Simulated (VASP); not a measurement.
# GePd (Pm-3m) in VASP: single point with PBE

Aim: the single point of GePd with PBE.

Program: VASP 6.6.1. These are calculated values, not measurements. Logs are shortened: lines on timing, memory, paths and dates and some standing lists are left out, and cuts for length are marked.

### 1 The cell of the first run

The structure is cubic, space group Pm-3m (No. 221). The conventional cell has a = 3.191 Å, b = 3.191 Å, c = 3.191 Å, α = 90.00°, β = 90.00°, γ = 90.00°. Pd (site symmetry m-3m) has 8 Ge at 2.76 Å and 6 Pd at 3.19 Å within 3.6 Å. Within 3.6 Å of Ge (site symmetry m-3m) lie 8 Pd at 2.76 Å and 6 Ge at 3.19 Å.

### 2 Single point, PBE

The input, INCAR:

```
ALGO = Normal
EDIFF = 1E-6
ENCUT = 500
GGA = PE
GGA_COMPAT = False
ISIF = 2
ISMEAR = 1
LASPH = True
LCHARG = True
LELF = True
LREAL = False
LVHAR = True
LWAVE = False
NBANDS = 19
NELM = 120
PREC = Accurate
SIGMA = 0.0417
```

The input, KPOINTS:

```
k-points
0
Gamma
  6 6 6
```

The input, POSCAR:

```
GePd
1.0
    3.1906010000      0.0000000000      0.0000000000
    0.0000000000      3.1906010000      0.0000000000
    0.0000000000      0.0000000000      3.1906010000
Pd Ge
1 1
Direct
    0.0000000000      0.0000000000      0.0000000000
    0.5000000000      0.5000000000      0.5000000000
```

Potentials or basis: VASP PAW PBE potentials, release 64 (Pd, Ge_d).

The run is started by

```sh
cat potpaw_PBE.64/Pd/POTCAR potpaw_PBE.64/Ge_d/POTCAR > POTCAR
mpirun -np 1 vasp_std > vasp.out
```

OUTCAR:

```text
EDIFF = 1E-6
   ENCUT = 500
   GGA = PE
   ISIF = 2
   ISMEAR = 1
   LASPH = True
   LREAL = False
   NELM = 120
   PREC = Accurate

 ion  position               nearest neighbor table
   1  0.000  0.000  0.000-   2 2.76   2 2.76   2 2.76   2 2.76   2 2.76   2 2.76   2 2.76   2 2.76

   2  0.500  0.500  0.500-   1 2.76   1 2.76   1 2.76   1 2.76   1 2.76   1 2.76   1 2.76   1 2.76

  LATTYP: Found a simple cubic cell.
 ALAT       =     3.1906010000

  Lattice vectors:

 A1 = (   3.1906010000,   0.0000000000,   0.0000000000)
 A2 = (   0.0000000000,   3.1906010000,   0.0000000000)
 A3 = (   0.0000000000,   0.0000000000,   3.1906010000)

Analysis of symmetry for initial positions (statically):
=====================================================================
 Subroutine PRICEL returns:
 Original cell was already a primitive cell.

 Routine SETGRP: Setting up the symmetry group for a
 simple cubic supercell.

 Subroutine GETGRP returns: Found 48 space group operations
 (whereof 48 operations were pure point group operations)
 out of a pool of 48 trial point group operations.

The static configuration has the point symmetry O_h .

Analysis of symmetry for dynamics (positions and initial velocities):
=====================================================================
 Subroutine PRICEL returns:
 Original cell was already a primitive cell.

 Routine SETGRP: Setting up the symmetry group for a
 simple cubic supercell.

 Subroutine GETGRP returns: Found 48 space group operations
 (whereof 48 operations were pure point group operations)
 out of a pool of 48 trial point group operations.

The dynamic configuration has the point symmetry O_h .

 Subroutine INISYM returns: Found 48 space group operations
 (whereof 48 operations are pure point group operations),
 and found     1 'primitive' translations

----------------------------------------------------------------------------------------

                                     Primitive cell

  volume of cell :      32.4801

  direct lattice vectors                    reciprocal lattice vectors
     3.190601000  0.000000000  0.000000000     0.313420575  0.000000000  0.000000000
     0.000000000  3.190601000  0.000000000     0.000000000  0.313420575  0.000000000
     0.000000000  0.000000000  3.190601000     0.000000000  0.000000000  0.313420575

  length of vectors
     3.190601000  3.190601000  3.190601000     0.313420575  0.313420575  0.313420575

  position of ions in fractional coordinates (direct lattice)
     0.000000000  0.000000000  0.000000000
     0.500000000  0.500000000  0.500000000

  ion indices of the primitive-cell ions
   primitive index   ion index
                 1           1
                 2           2

----------------------------------------------------------------------------------------

 KPOINTS: k-points

Automatic generation of k-mesh.
 Grid dimensions read from file:
 generate k-points for:    6    6    6

 Generating k-lattice:

  Cartesian coordinates                     Fractional coordinates (reciprocal lattice)
     0.052236762  0.000000000  0.000000000     0.166666667  0.000000000  0.000000000
     0.000000000  0.052236762  0.000000000     0.000000000  0.166666667  0.000000000
     0.000000000  0.000000000  0.052236762     0.000000000  0.000000000  0.166666667

  Length of vectors
     0.052236762  0.052236762  0.052236762

  Shift w.r.t. Gamma in fractional coordinates (k-lattice)
     0.000000000  0.000000000  0.000000000

 Subroutine IBZKPT returns following result:
 ===========================================

 Found     20 irreducible k-points:

 Following reciprocal coordinates:
            Coordinates               Weight
  0.000000  0.000000  0.000000      1.000000
  0.166667  0.000000  0.000000      6.000000
  0.333333  0.000000  0.000000      6.000000
  0.500000  0.000000  0.000000      3.000000
  0.166667  0.166667  0.000000     12.000000
  0.333333  0.166667  0.000000     24.000000
[... 12 lines left out ...]
  0.500000  0.500000  0.333333      6.000000
  0.500000  0.500000  0.500000      1.000000
   k-points           NKPTS =     20   k-points in BZ     NKDIM =     20   number of bands    NBANDS=     19
   number of dos      NEDOS =    301   number of ions     NIONS =      2
   total plane-waves  NPLWV =  13824
   dimension x,y,z NGX =    24 NGY =   24 NGZ =   24
   dimension x,y,z NGXF=    48 NGYF=   48 NGZF=   48
   ions per type =               1   1
   NGX,Y,Z   is equivalent  to a cutoff of  12.51, 12.51, 12.51 a.u.
   NGXF,Y,Z  is equivalent  to a cutoff of  25.01, 25.01, 25.01 a.u.
 SYSTEM =  unknown system
   PREC   = accura    normal or accurate (medium, high low for compatibility)
   ISTART =      0    job   : 0-new  1-cont  2-samecut
   ICHARG =      2    charge: 1-file 2-atom 10-const
   ISPIN  =      1    spin polarized calculation?
   LNONCOLLINEAR =      F non collinear calculations
   LSORBIT =      F    spin-orbit coupling
   LASPH  =      T    aspherical Exc in radial PAW
   ENCUT  =  500.0 eV  36.75 Ry    6.06 a.u.   5.82  5.82  5.82*2*pi/ulx,y,z
   NELM   =    120;   NELMIN=  2; NELMDL= -5     # of ELM steps
   EDIFF  = 0.1E-05   stopping-criterion for ELM
   LREAL  =      F    real-space projection
   EDIFFG = 0.1E-04   stopping-criterion for IOM
   NSW    =      0    number of steps for IOM
   IBRION =     -1    ionic relax: 0-MD 1-quasi-New 2-CG
   NFREE  =      0    steps in history (QN), initial steepest desc. (CG)
   ISIF   =      2    stress and relaxation
   ISYM   =      2    0-nonsym 1-usesym 2-fastsym
   POTIM  = 0.5000    time-step for ionic-motion
   TEBEG  =    0.0;   TEEND  =   0.0 temperature during run
   PSTRESS=    0.0 pullay stress
   NELECT =      24.0000    total number of electrons
   NUPDOWN=      -1.0000    fix difference up-down
   EMIN   =  10.00;   EMAX   =-10.00  energy-range for DOS
   EFERMI =   0.00;   METHOD = LEGACY
   ISMEAR =     1;   SIGMA  =   0.04  broadening in eV -4-tet -1-fermi 0-gaus
   EFERMI_NEDOS =   21; number of points for ismear=-14 and -15
   IALGO  =     38    algorithm
   IMIX   =      4    mixing-type and parameters
     AMIX     =   0.40;   BMIX     =  1.00
     AMIX_MAG =   1.60;   BMIX_MAG =  1.00
  volume/ion in A,a.u.               =      16.24       109.59
  Fermi-wavevector in a.u.,A,eV,Ry     =   1.480038  2.796866 29.803715  2.190511
  Thomas-Fermi vector in A             =   2.594121
   LORBIT       =      0    0 simple, 1 ext, 2 COOP (PROOUT), +10 PAW based schemes
   GGA     = PE    functional components
   LHFCALC =     F    Hartree Fock is set to
   AEXX    =    0.0000 exact exchange contribution
   IVDW    =     0    specifies the selected vdW correction
   LEPSILON=     F    determine dielectric tensor
   LRPA    =     F    only Hartree local field effects (RPA)
 non-spin polarized calculation
 Methfessel and Paxton  Order N= 1 SIGMA  =   0.04
  energy-cutoff  :      500.00
  volume of cell :       32.48
 maximum number of plane-waves:       840
 NGX is ok and might be reduce to    24
   NGX = 11   NGY = 11   NGZ = 11

 number of electron      23.9999980 magnetization

 Free energy of the ion-electron system (eV)
  ---------------------------------------------------
  ext. energy  EPLUGINS =         0.00000000
  ---------------------------------------------------
  free energy    TOTEN  =       -10.17346955 eV

  energy without entropy =      -10.17303934  energy(sigma->0) =      -10.17332615

 E-fermi :   8.7983     XC(G=0): -12.3277

 val. band max:        8.7701246119   @ k =   0.3333   0.3333   0.1667
 cond. band min:       8.8155441085   @ k =   0.5000   0.3333   0.3333
 fundamental gap:      0.0454194966
 Fermi energy:         8.7983047916

 k-point     1 :       0.0000    0.0000    0.0000
  band No.  band energies     occupation
      1     -16.0537      2.00000
      2     -16.0537      2.00000
      3     -16.0058      2.00000
      4     -16.0058      2.00000
      5     -16.0058      2.00000
      6      -3.1060      2.00000
[... 11 lines left out ...]
     18      26.8403      0.00000
     19      26.8403      0.00000

 k-point     2 :       0.1667    0.0000    0.0000
  band No.  band energies     occupation
      1     -16.0528      2.00000
      2     -16.0410      2.00000
      3     -16.0092      2.00000
      4     -16.0092      2.00000
      5     -16.0052      2.00000
      6      -2.7050      2.00000
[... 11 lines left out ...]
     18      24.2226      0.00000
     19      24.2226      0.00000

 k-point     3 :       0.3333    0.0000    0.0000
  band No.  band energies     occupation
      1     -16.0509      2.00000
      2     -16.0160      2.00000
      3     -16.0160      2.00000
      4     -16.0155      2.00000
      5     -16.0039      2.00000
      6      -1.5897      2.00000
[... 11 lines left out ...]
     18      20.6769      0.00000
     19      21.5044      0.00000

 k-point     4 :       0.5000    0.0000    0.0000
  band No.  band energies     occupation
      1     -16.0500      2.00000
      2     -16.0194      2.00000
      3     -16.0194      2.00000
      4     -16.0033      2.00000
      5     -16.0027      2.00000
      6      -0.5550      2.00000
[... 11 lines left out ...]
     18      18.7158      0.00000
     19      19.9409      0.00000

 k-point     5 :       0.1667    0.1667    0.0000
  band No.  band energies     occupation
      1     -16.0462      2.00000
      2     -16.0340      2.00000
      3     -16.0133      2.00000
      4     -16.0097      2.00000
      5     -16.0081      2.00000
      6      -2.3231      2.00000
[... 11 lines left out ...]
     18      20.9067      0.00000
     19      23.6408      0.00000
[... 246 lines left out ...]
      2     -16.0286      2.00000
      3     -16.0286      2.00000
      4     -15.9931      2.00000
      5     -15.9931      2.00000
      6       0.5438      2.00000
[... 11 lines left out ...]
     18      21.5478      0.00000
     19      26.8004      0.00000

 k-point    18 :       0.5000    0.3333    0.3333
  band No.  band energies     occupation
      1     -16.0352      2.00000
      2     -16.0323      2.00000
      3     -16.0288      2.00000
      4     -15.9927      2.00000
      5     -15.9800      2.00000
      6       1.1111      2.00000
[... 11 lines left out ...]
     18      19.9269      0.00000
     19      27.5265      0.00000

 k-point    19 :       0.5000    0.5000    0.3333
  band No.  band energies     occupation
      1     -16.0380      2.00000
      2     -16.0327      2.00000
      3     -16.0327      2.00000
      4     -15.9862      2.00000
      5     -15.9731      2.00000
      6       1.7056      2.00000
[... 11 lines left out ...]
     18      17.8596      0.00000
     19      29.2386      0.00000

 k-point    20 :       0.5000    0.5000    0.5000
  band No.  band energies     occupation
      1     -16.0364      2.00000
      2     -16.0364      2.00000
      3     -16.0364      2.00000
      4     -15.9729      2.00000
      5     -15.9729      2.00000
      6       3.2885      2.00000
[... 11 lines left out ...]
     18      15.8756      0.00000
     19      34.8099      0.00000

------------------------ aborting loop because EDIFF is reached ----------------------------------------

  FORCE on cell =-STRESS in cart. coord.  units (eV):
  Direction    XX          YY          ZZ          XY          YZ          ZX
  --------------------------------------------------------------------------------------
  -------------------------------------------------------------------------------------
  Total       -0.3820500     -0.3820500     -0.3820500      0.0000000      0.0000000      0.0000000
  in kB      -18.8457458    -18.8457458    -18.8457458      0.0000000      0.0000000      0.0000000
  external PRESSURE =     -18.8457458 kB  Pullay stress =       0.0000000 kB

 VOLUME and BASIS-vectors are now :
 -----------------------------------------------------------------------------
  energy-cutoff  :      500.00
  volume of cell :       32.48
      direct lattice vectors                 reciprocal lattice vectors
     3.190601000  0.000000000  0.000000000     0.313420575  0.000000000  0.000000000
     0.000000000  3.190601000  0.000000000     0.000000000  0.313420575  0.000000000
     0.000000000  0.000000000  3.190601000     0.000000000  0.000000000  0.313420575

 POSITION                                       TOTAL-FORCE (eV/Angst)
 -----------------------------------------------------------------------------------
      0.00000      0.00000      0.00000         0.000000      0.000000      0.000000
      1.59530      1.59530      1.59530         0.000000      0.000000      0.000000
 -----------------------------------------------------------------------------------
    total drift:                                0.000000      0.000000     -0.000000

  FREE ENERGIE OF THE ION-ELECTRON SYSTEM (eV)
  ---------------------------------------------------
  free  energy   TOTEN  =       -10.1734695534 eV

  energy  without entropy=      -10.1730393450  energy(sigma->0) =      -10.17332615
```

Run time: 8.9 s. Hardware: 1 thread of AMD EPYC 7R13 (Zen 3), shared host; peak memory 0.11 GiB.

What came out:

| Property | Result |
| --- | --- |
| Free energy | -10.1735 eV |
| Pressure | -1.9 GPa |
| Band gap on the k mesh | zero (band 12 reaches 11.90 eV, above the bottom of band 13 at 7.59 eV) |
